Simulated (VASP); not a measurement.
Here is the system:

```
CELL_PARAMETERS angstrom
      3.50357     0.00000     0.00000
      0.00000     3.50357     0.00000
      0.00000     0.00000     3.50357
ATOMIC_POSITIONS crystal
  Si 0.00000 0.00000 0.00000
  Ni 0.00000 0.50000 0.50000
  Ni 0.50000 0.00000 0.50000
  Ni 0.50000 0.50000 0.00000
```

Method: PBE GGA, VASP's PBE PAW potentials (set 64) (plane waves; VASP). Run with 480 eV cut-off, 8×8×8 Γ-centred mesh, first-order Methfessel-Paxton smearing of 0.10 eV, potentials Si Ni.

Stress in GPa, positive for a compressed cell; the cube axes lie along x, y and z, and the ions stay on their sites.

```
strain          σxx    σyy    σzz
------------  -----  -----  -----
none           0.47   0.47   0.47
εxx = +1.5 %  -4.08  -1.81  -1.81
εxx = +1.0 %  -2.60  -1.08  -1.08
```

Problem. Fit C11 and C12 to these rows, and predict the stress for εxx = -4.0 %, εzz = -4.0 %.

Solution. Least squares on Δσ_i = −C11 ε_i − C12 (ε_j + ε_k) over all components shown gives C11 = 304 GPa and C12 = 153 GPa, and so σxx, σyy, σzz = 18.77, 12.70, 18.77 GPa. The run gave 24.70, 16.20, 24.70 GPa; the difference holds the non-linear terms and numerical noise.

Left out are shears, moved atoms, failed runs and, from the fit, strains over 2.5 %.

The compound is Ni3Si in the L1_2 structure. The run is not spin-polarised, so no magnetic state was tried.
